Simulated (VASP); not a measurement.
A neutral Al vacancy in Al (fcc) against the size of the supercell and its k-mesh, ions relaxed at a fixed lattice constant. The reservoir is the same cell's perfect crystal. These are PBE GGA, VASP's PBE PAW potentials (set 64) (plane waves; VASP) values and carry that method's errors.

Cells with an even electron count and no magnetic element ran without spin.

```
perfect cell and k-mesh  host energy (eV/atom)  formation energy (eV)
-----------------------  ---------------------  ---------------------
8 atoms, 1×1×1                         -4.4217                   5.88
8 atoms, 6×6×6                         -3.7534                   0.85
27 atoms, 1×1×1                        -3.1634                  -0.93
27 atoms, 4×4×4                        -3.7537                   0.91
32 atoms, 1×1×1                        -3.2043                  -0.52
32 atoms, 3×3×3                        -3.7658                   0.77
64 atoms, 1×1×1                        -3.4486                  -1.95
64 atoms, 3×3×3                        -3.7537                   0.99
108 atoms, 1×1×1                       -3.7385                  -0.59
125 atoms, 1×1×1                       -3.6822                  -1.13
125 atoms, 3×3×3                       -3.7456                   0.27
```

The values span 7.83 eV, mostly because one k-point can't sample a metal's Fermi surface: the negative formation energies are artefacts of that. Even with the k-meshes the values scatter between 0.27 and 0.99 eV with no trend in cell size, so none of them, the largest cell's included, is a converged formation energy. Denser meshes are needed.

Runs of the series that failed, ran out of time, didn't relax or are held back are left out.

The cell is a supercell, built from Al (fcc).
